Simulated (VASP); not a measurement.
OSZICAR of a VASP run on Cu:

File OSZICAR:
```
       N       E                     dE             d eps       ncg     rms          rms(c)
DAV:   1    -0.332048334932E+02   -0.33205E+02   -0.12716E-03 16191   0.137E+00    0.818E-02
DAV:   2    -0.332074802573E+02   -0.26468E-02   -0.24190E-02 15339   0.563E+00    0.280E-01
DAV:   3    -0.332046026087E+02    0.28776E-02   -0.15893E-02 15601   0.453E+00    0.336E-02
DAV:   4    -0.332045811514E+02    0.21457E-04   -0.10877E-04 15393   0.449E-01    0.400E-03
DAV:   5    -0.332045837732E+02   -0.26218E-05   -0.30279E-05 15486   0.885E-02    0.357E-03
DAV:   6    -0.332045840827E+02   -0.30947E-06   -0.50955E-06 11996   0.434E-02
   1 F= -.33204584E+02 E0= -.33204729E+02  d E =0.433886E-03
```

Which electronic solver shows in the log?

It is blocked Davidson (ALGO = Normal, or the opening steps of other solvers). The INCAR had ALGO = Normal.

Can the final energy be trusted as converged?

Self-consistency was reached. It stopped with EDIFF = 1E-6, NELM = 100 (PBE GGA, plane waves, VASP's PBE PAW potentials (set 64)).

The cell holds nine (111) planes of fcc Cu, slid along <112> so that the planes that meet across the cell boundary sit directly on top of each other. Its energy is that of this faulted stack, not of perfect fcc Cu.
